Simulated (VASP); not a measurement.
Ge3P4:

```xyz
14
Lattice="-2.6707 2.7337 5.2850 2.6168 -2.6466 5.2147 5.2772 5.2290 -10.4832" Properties=species:S:1:pos:R:3 pbc="T T T"
Ge    2.5163    0.1569    2.7870
Ge    5.4826    2.5188   -2.7107
Ge   -0.0053    2.5362    2.6177
Ge    2.5729    5.3925   -2.6302
Ge   -0.0941    0.1429    5.3291
Ge    2.7275    2.6078   -0.0281
P    -1.3371    1.5576    6.3374
P     1.2762    4.1698    1.2810
P     6.5515    3.7422   -4.1738
P     4.1671    1.2474    1.2303
P     1.4383    1.6816    4.1272
P     3.9880    4.0806   -1.1650
P     1.2988    1.2870   -1.2589
P     3.6117    3.7441   -6.2277
```

The cell was built by a generator and needn't be a form met in nature.

| Quantity | Value |
| --- | --- |
| Program | VASP 6.6.1 |
| Task | relaxation of cell and atoms |
| Functional | PBE |
| Potentials or basis | VASP PAW PBE potentials, release 64 (Ge_d, P) |
| Cutoff | 520 eV |
| k mesh | 5 × 5 × 5 |
| Occupations | gaussian, width 0.15 eV |
| Spin | no spin polarisation |

At the start: pressure 1.3 GPa; volume 21.08 Å³/atom.

**Question.** Where does the relaxation end?

**Answer.** Over 39 steps the energy falls by 147.2 meV/atom and the volume is 20.98 Å³/atom (-0.4 %); space group Ama2 (No. 40, to 0.05 Å).

The path:
| step | energy change (eV) | largest force (eV/Å) | pressure (GPa) | volume (Å³) |
| --- | --- | --- | --- | --- |
| 1 | 0.0000 | 3.6256 | 1.26 | 295.07 |
| 2 | -1.5383 | 1.2913 | -2.13 | 302.17 |
| 3 | -1.5638 | 1.2103 | -2.41 | 303.37 |
| 4 | -1.8454 | 0.5795 | -1.20 | 290.21 |
| 5 | -1.8114 | 0.7824 | 0.89 | 286.91 |
| 6 | -1.8366 | 0.6378 | 1.75 | 288.80 |
| 7 | -1.8427 | 0.5951 | 0.35 | 289.62 |
| 8 | -1.9488 | 0.3552 | 0.98 | 288.86 |
| 9 | -1.9599 | 0.3768 | 1.12 | 288.48 |
| 10 | -2.0016 | 0.3404 | -0.53 | 295.03 |
| 11 | -2.0026 | 0.3403 | -0.50 | 294.28 |
| 12 | -2.0257 | 0.1625 | -0.14 | 293.29 |
| 13 | -2.0276 | 0.2062 | -0.05 | 292.94 |
| 14 | -2.0379 | 0.1271 | -0.17 | 292.25 |
| 15 | -2.0394 | 0.1685 | 0.06 | 291.56 |
| 16 | -2.0451 | 0.1481 | 0.43 | 291.31 |
| 17 | -2.0459 | 0.1993 | 0.76 | 290.71 |
| 18 | -2.0479 | 0.1723 | 0.70 | 291.01 |
| 19 | -2.0534 | 0.1313 | 0.17 | 292.10 |
| 20 | -2.0544 | 0.1175 | 0.09 | 292.43 |
| 21 | -2.0555 | 0.1254 | 0.23 | 293.09 |
| 22 | -2.0541 | 0.1774 | -0.56 | 294.41 |
| 23 | -2.0556 | 0.1379 | -0.26 | 293.40 |
| 24 | -2.0556 | 0.1319 | 0.14 | 293.24 |
| 25 | -2.0556 | 0.1347 | 0.01 | 293.32 |
| 26 | -2.0578 | 0.0838 | -0.03 | 293.50 |
| 27 | -2.0590 | 0.0474 | -0.07 | 293.67 |
| 28 | -2.0583 | 0.0969 | -0.02 | 294.03 |
| 29 | -2.0592 | 0.0495 | -0.09 | 293.79 |
| 30 | -2.0599 | 0.0452 | 0.03 | 293.57 |
| 31 | -2.0601 | 0.0453 | 0.03 | 293.47 |
| 32 | -2.0603 | 0.0492 | 0.09 | 293.28 |
| 33 | -2.0608 | 0.0405 | -0.03 | 293.47 |
| 34 | -2.0610 | 0.0319 | -0.07 | 293.66 |
| 35 | -2.0609 | 0.0563 | -0.18 | 294.03 |
| 36 | -2.0611 | 0.0393 | -0.04 | 293.74 |
| 37 | -2.0611 | 0.0447 | -0.15 | 293.89 |
| 38 | -2.0611 | 0.0430 | -0.06 | 293.80 |
| 39 | -2.0615 | 0.0288 | -0.10 | 293.75 |

Final structure:
```cif
data_structure
_symmetry_space_group_name_H-M 'P 1'
_symmetry_Int_Tables_number 1
_cell_length_a 6.4661
_cell_length_b 6.4656
_cell_length_c 12.9316
_cell_angle_alpha 131.870
_cell_angle_beta 131.879
_cell_angle_gamma 70.421
_cell_volume 293.75
loop_
_atom_site_label
_atom_site_type_symbol
_atom_site_fract_x
_atom_site_fract_y
_atom_site_fract_z
_atom_site_occupancy
Ge1 Ge 0.25664 0.75733 0.25452 1
Ge2 Ge 0.25257 0.75210 0.75298 1
Ge3 Ge 0.75246 0.25281 0.25306 1
Ge4 Ge 0.75760 0.25713 0.75446 1
Ge5 Ge 0.50706 0.50108 0.00312 1
Ge6 Ge 0.50208 0.50817 0.50405 1
P1 P 0.89661 0.33989 0.00420 1
P2 P 0.88850 0.33815 0.50289 1
P3 P 0.33831 0.88887 0.00299 1
P4 P 0.34066 0.89722 0.50482 1
P5 P 0.67094 0.66814 0.27986 1
P6 P 0.66873 0.67240 0.78062 1
P7 P 0.11528 0.11924 0.22739 1
P8 P 0.11770 0.11440 0.72609 1
```

Time and hardware: the PBE cell relaxation behind this (14 atoms in its input) took 32 min of wall time on 8 MPI ranks of AMD EPYC 9R45 (Zen 5). Launch command: `mpirun -np 8 vasp_std > vasp.out`. The host was shared, so the time is rough.
